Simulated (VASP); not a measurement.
# NbSiO4 (Amm2) in VASP: single point with PBE

Aim: the single point of NbSiO4 with PBE.

Everything below comes from runs of VASP 6.6.1. Logs are shortened: lines on timing, memory, paths and dates and some standing lists are left out, and cuts for length are marked.

### 1 Starting point

The structure is orthorhombic, space group Amm2 (No. 38). Conventional cell: a = 6.040 Å, b = 5.729 Å, c = 8.252 Å, α = 90.00°, β = 90.00°, γ = 90.00°. Nb (site symmetry m) has 6 O at 1.94 to 2.20 Å as nearest neighbours. Si (site symmetry mm2) has 4 O at 1.64 to 1.67 Å as nearest neighbours. Si (site symmetry mm2) has 4 O at 1.62 to 1.65 Å as nearest neighbours. Around O (site symmetry m) lie 1 Si at 1.64 Å. Around O (site symmetry m) lie 1 Si at 1.67 Å. Around O (site symmetry m) lie 1 Si at 1.62 Å. Around O (site symmetry m) lie 1 Si at 1.65 Å.

The cell was built by a generator and needn't be a form met in nature.

### 2 Single point, PBE

INCAR

```
SYSTEM = NbSiO4
PREC = Normal ; ENCUT = 520
EDIFF = 1E-5 ; ISMEAR = 0
SIGMA = 0.05 ; LREAL = Auto
LASPH = .True. ; NELM = 80
ALGO = Fast ; ISIF = 2
LWAVE = .False. ; LCHARG = .False.
GGA = PE
```

KPOINTS

```
Automatic mesh
0
Gamma
  3 4 4
  0 0 0
```

POSCAR

```
NbSiO4
1.0
    6.0397000000      0.0000000000      0.0000000000
    0.0000000000      2.8647100000      4.1262300000
    0.0000000000     -2.8647100000      4.1262300000
Nb Si O
2 2 8
Direct
    0.7676180000      0.9896660000      0.9896660000
    0.2323820000      0.9896660000      0.9896660000
    0.5000000000      0.6354150000      0.6354150000
    0.0000000000      0.3401470000      0.3401470000
    0.2851950000      0.7574930000      0.7574930000
    0.7148050000      0.7574930000      0.7574930000
    0.5000000000      0.2802040000      0.7683610000
    0.5000000000      0.7683610000      0.2802040000
    0.2176420000      0.2258780000      0.2258780000
    0.7823580000      0.2258780000      0.2258780000
    0.0000000000      0.2285360000      0.6915150000
    0.0000000000      0.6915150000      0.2285360000
```

Potentials or basis: VASP PAW PBE potentials, release 64 (Nb_sv, Si, O).

Started as:

```sh
cat potpaw_PBE.64/Nb_sv/POTCAR potpaw_PBE.64/Si/POTCAR potpaw_PBE.64/O/POTCAR > POTCAR
mpirun -np 1 vasp_std > vasp.out
```

OUTCAR:

```text
SYSTEM = NbSiO4
   PREC = Normal
   ENCUT = 520
   EDIFF = 1E-5
   ISMEAR = 0
   LREAL = Auto
   LASPH = .True.
   NELM = 80
   ISIF = 2
   GGA = PE

 ion  position               nearest neighbor table
   1  0.768  0.990  0.990-   6 1.94  10 1.95  11 2.10  12 2.10   8 2.20   7 2.20   2 2.81
   2  0.232  0.990  0.990-   5 1.94   9 1.95  11 2.10  12 2.10   8 2.20   7 2.20   1 2.81
   3  0.500  0.635  0.635-   5 1.64   6 1.64   7 1.67   8 1.67
   4  0.000  0.340  0.340-   9 1.62  10 1.62  11 1.65  12 1.65
   5  0.285  0.757  0.757-   3 1.64   2 1.94
   6  0.715  0.757  0.757-   3 1.64   1 1.94
   7  0.500  0.280  0.768-   3 1.67   2 2.20   1 2.20
   8  0.500  0.768  0.280-   3 1.67   2 2.20   1 2.20
   9  0.218  0.226  0.226-   4 1.62   2 1.95
  10  0.782  0.226  0.226-   4 1.62   1 1.95
  11  0.000  0.229  0.692-   4 1.65   2 2.10   1 2.10
  12  0.000  0.692  0.229-   4 1.65   2 2.10   1 2.10

  LATTYP: Found a base centered orthorhombic cell.
 ALAT       =     5.7294200000
 B/A-ratio  =     1.4403656915
 C/A-ratio  =     1.0541555690

  Lattice vectors:

 A1 = (   0.0000000000,   2.8647100000,  -4.1262300000)
 A2 = (   0.0000000000,   2.8647100000,   4.1262300000)
 A3 = (   6.0397000000,   0.0000000000,   0.0000000000)

Analysis of symmetry for initial positions (statically):
=====================================================================
 Subroutine PRICEL returns:
 Original cell was already a primitive cell.

 Routine SETGRP: Setting up the symmetry group for a
 base centered orthorhombic supercell.

 Subroutine GETGRP returns: Found  4 space group operations
 (whereof  4 operations were pure point group operations)
 out of a pool of  8 trial point group operations.

The static configuration has the point symmetry C_2v.

Analysis of symmetry for dynamics (positions and initial velocities):
=====================================================================
 Subroutine PRICEL returns:
 Original cell was already a primitive cell.

 Routine SETGRP: Setting up the symmetry group for a
 base centered orthorhombic supercell.

 Subroutine GETGRP returns: Found  4 space group operations
 (whereof  4 operations were pure point group operations)
 out of a pool of  8 trial point group operations.

[... 117 lines left out ...]
   POTIM  = 0.5000    time-step for ionic-motion
   TEBEG  =    0.0;   TEEND  =   0.0 temperature during run
   PSTRESS=    0.0 pullay stress
   NELECT =      82.0000    total number of electrons
   NUPDOWN=      -1.0000    fix difference up-down
   EMIN   =  10.00;   EMAX   =-10.00  energy-range for DOS
   EFERMI =   0.00;   METHOD = LEGACY
   ISMEAR =     0;   SIGMA  =   0.05  broadening in eV -4-tet -1-fermi 0-gaus
   EFERMI_NEDOS =   21; number of points for ismear=-14 and -15
   IALGO  =     68    algorithm
   IMIX   =      4    mixing-type and parameters
     AMIX     =   0.40;   BMIX     =  1.00
     AMIX_MAG =   1.60;   BMIX_MAG =  1.00
  volume/ion in A,a.u.               =      11.90        80.30
  Fermi-wavevector in a.u.,A,eV,Ry     =   1.360775  2.571492 25.194022  1.851708
  Thomas-Fermi vector in A             =   2.487408
   LORBIT       =      0    0 simple, 1 ext, 2 COOP (PROOUT), +10 PAW based schemes
   GGA     = PE    functional components
   LHFCALC =     F    Hartree Fock is set to
   AEXX    =    0.0000 exact exchange contribution
   IVDW    =     0    specifies the selected vdW correction
   LEPSILON=     F    determine dielectric tensor
   LRPA    =     F    only Hartree local field effects (RPA)
 non-spin polarized calculation
 RMM-DIIS sequential band-by-band and
 Gauss-broadening in eV      SIGMA  =   0.05
  energy-cutoff  :      520.00
  volume of cell :      142.78
 maximum number of plane-waves:      3874
   NGX = 23   NGY = 19   NGZ = 19

 number of electron      82.0000065 magnetization

 Free energy of the ion-electron system (eV)
  ---------------------------------------------------
  ext. energy  EPLUGINS =         0.00000000
  ---------------------------------------------------
  free energy    TOTEN  =      -101.96172853 eV

  energy without entropy =     -101.96172853  energy(sigma->0) =     -101.96172853

 E-fermi :   6.1373     XC(G=0): -10.4927

 val. band max:        5.8761633073   @ k =   0.3333  -0.2500   0.2500
 cond. band min:       6.5403314799   @ k =   0.0000   0.5000   0.5000
 fundamental gap:      0.6641681727
 Fermi energy:         6.1373486986

 k-point     1 :       0.0000    0.0000    0.0000
  band No.  band energies     occupation
      1     -50.4511      2.00000
      2     -50.3712      2.00000
      3     -26.9310      2.00000
      4     -26.8130      2.00000
      5     -26.7639      2.00000
      6     -26.4863      2.00000
[... 717 lines left out ...]
     48      10.0592      0.00000
     49      11.0484      0.00000

------------------------ aborting loop because EDIFF is reached ----------------------------------------

  FORCE on cell =-STRESS in cart. coord.  units (eV):
  Direction    XX          YY          ZZ          XY          YZ          ZX
  --------------------------------------------------------------------------------------
  -------------------------------------------------------------------------------------
  Total       -0.2634498      0.0425851     -0.1059575      0.0000000      0.0000000      0.0000000
  in kB       -2.9561667      0.4778464     -1.1889482      0.0000000      0.0000000      0.0000000
  external PRESSURE =      -1.2224228 kB  Pullay stress =       0.0000000 kB

 VOLUME and BASIS-vectors are now :
 -----------------------------------------------------------------------------
  energy-cutoff  :      520.00
  volume of cell :      142.78
      direct lattice vectors                 reciprocal lattice vectors
     6.039700000  0.000000000  0.000000000     0.165571138  0.000000000  0.000000000
     0.000000000  2.864710000  4.126230000     0.000000000  0.174537737  0.121175989
     0.000000000 -2.864710000  4.126230000     0.000000000 -0.174537737  0.121175989

 POSITION                                       TOTAL-FORCE (eV/Angst)
 -----------------------------------------------------------------------------------
      4.63618      0.00000      8.16718        -0.117090      0.000000     -0.007034
      1.40352      0.00000      8.16718         0.117090      0.000000     -0.007034
      3.01985      0.00000      5.24374         0.000000      0.000000     -0.006106
      0.00000      0.00000      2.80705         0.000000      0.000000     -0.011354
      1.72249      0.00000      6.25118        -0.004109      0.000000     -0.002399
      4.31721      0.00000      6.25118         0.004109      0.000000     -0.002399
      3.01985     -1.39843      4.32662         0.000000      0.032565     -0.001312
      3.01985      1.39843      4.32662         0.000000     -0.032565     -0.001312
      1.31449      0.00000      1.86405        -0.003478      0.000000      0.008127
      4.72521      0.00000      1.86405         0.003478      0.000000      0.008127
      0.00000     -1.32630      3.79634         0.000000     -0.020166      0.011347
      0.00000      1.32630      3.79634         0.000000      0.020166      0.011347
 -----------------------------------------------------------------------------------
    total drift:                                0.000000     -0.000003     -0.012554

  FREE ENERGIE OF THE ION-ELECTRON SYSTEM (eV)
  ---------------------------------------------------
  free  energy   TOTEN  =      -101.9617285330 eV

  energy  without entropy=     -101.9617285330  energy(sigma->0) =     -101.96172853
```

OSZICAR:

```text
N       E                     dE             d eps       ncg     rms          rms(c)
DAV:   1     0.789281331404E+03    0.78928E+03   -0.45871E+04  1372   0.165E+03
DAV:   2    -0.512011251091E+02   -0.84048E+03   -0.82312E+03  1850   0.539E+02
DAV:   3    -0.115323032149E+03   -0.64122E+02   -0.63643E+02  1928   0.143E+02
[... 20 lines left out ...]
RMM:  24    -0.101961671597E+03   -0.52136E-04   -0.53378E-04  1706   0.685E-02    0.523E-02
RMM:  25    -0.101961697641E+03   -0.26044E-04   -0.30750E-04  1628   0.532E-02    0.484E-02
RMM:  26    -0.101961715563E+03   -0.17923E-04   -0.20029E-04  1481   0.427E-02    0.503E-02
RMM:  27    -0.101961724425E+03   -0.88618E-05   -0.11693E-04  1427   0.381E-02    0.471E-02
RMM:  28    -0.101961728533E+03   -0.41078E-05   -0.81981E-05  1307   0.359E-02
   1 F= -.10196173E+03 E0= -.10196173E+03  d E =-.412688E-14
```

stdout:

```text
POSCAR found type information on POSCAR NbSiO
 POSCAR found :  3 types and      12 ions
 scaLAPACK will be used
 LDA part: xc-table for (Slater+PW92), standard interpolation
 POSCAR, INCAR and KPOINTS ok, starting setup
 FFT: planning ... GRIDC
 FFT: planning ... GRID_SOFT
 FFT: planning ... GRID
 WAVECAR not read
 entering main loop
WARNING in EDDRMM: call to ZHEGV failed, returncode =   8  4      9
```

It took 50 s on 1 thread of Intel Xeon 6975P-C (Granite Rapids), shared host; peak memory 0.21 GiB.

What came out:

- Free energy: -101.9617 eV
- Pressure: -0.1 GPa
- Largest force: 0.117 eV/Å
- Band gap on the k mesh: 0.66 eV, indirect (least direct gap 1.20 eV)

Forces on the atoms (eV/Å):
```
Nb  -0.117  0.000 -0.007
Nb   0.117  0.000 -0.007
Si   0.000  0.000 -0.006
Si   0.000  0.000 -0.011
O   -0.004  0.000 -0.002
O    0.004  0.000 -0.002
O    0.000  0.033 -0.001
O    0.000 -0.033 -0.001
O   -0.003  0.000  0.008
O    0.003  0.000  0.008
O    0.000 -0.020  0.011
O    0.000  0.020  0.011
```

Levels at points of the mesh, in eV from the valence-band top:
| k point | band 38 | band 39 | band 40 | band 41 | band 42 | band 43 | band 44 | band 45 |
| --- | --- | --- | --- | --- | --- | --- | --- | --- |
| (0.00, 0.00, 0.00) | -2.71 | -2.41 | -2.38 | -0.83 | 1.31 | 1.85 | 2.00 | 2.10 |
| (0.00, 0.50, 0.00) | -2.92 | -2.83 | -2.56 | -0.43 | 1.16 | 1.77 | 1.94 | 2.22 |
| (0.00, 0.50, 0.50) | -3.17 | -3.02 | -2.55 | -0.93 | 0.66 | 1.46 | 2.30 | 2.36 |

Caveat: an odd mesh through Γ misses points on the zone boundary, where band edges often lie.
